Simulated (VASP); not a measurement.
Method: PBEsol GGA, VASP's PBE PAW potentials (set 64) (plane waves; VASP).

A VASP calculation is set up with these files.

File KPOINTS:
```
Automatic mesh
0
Gamma
11 11 11
0 0 0
```

**INCAR**
```
SYSTEM  =  HgS
PREC  =  Accurate; ENCUT  =  500; LREAL  =  F
LASPH  =  T
EDIFF  =  1E-6; NELM  =  100; ALGO  =  Normal
LMAXMIX  =  6
ISMEAR  =  1; SIGMA  =  0.1
GGA  =  PS
IBRION  =  2; NSW  =  40; ISIF  =  3
EDIFFG  =  -0.02
LWAVE  =  F; LCHARG  =  F
```

**POSCAR**
```
HgS
1
    0.0000000000     2.9438959546     2.9438959546
    2.9438959546     0.0000000000     2.9438959546
    2.9438959546     2.9438959546     0.0000000000
Hg S
1 1
Direct
  0.0000000000   0.0000000000   0.0000000000
  0.2500000000   0.2500000000   0.2500000000
```

POTCAR, in this order: Hg S (PBE.64 set). Program: vasp_std.

Question: What will the output report for the number of irreducible k-points (NKPTS), largest plane-wave count, number of space-group operations, FFT grid (NGX, NGY, NGZ)?

Answer: 
```
Quantity                                       Value
--------------------------------------  ------------
number of irreducible k-points (NKPTS)            56
largest plane-wave count                        1313
number of space-group operations                  24
FFT grid (NGX, NGY, NGZ)                30 × 30 × 30
```

The structure was generated: HgS was put into the zinc blende type (F-43m), which need not be its known phase. It was relaxed first, which changed the volume by +24 %.
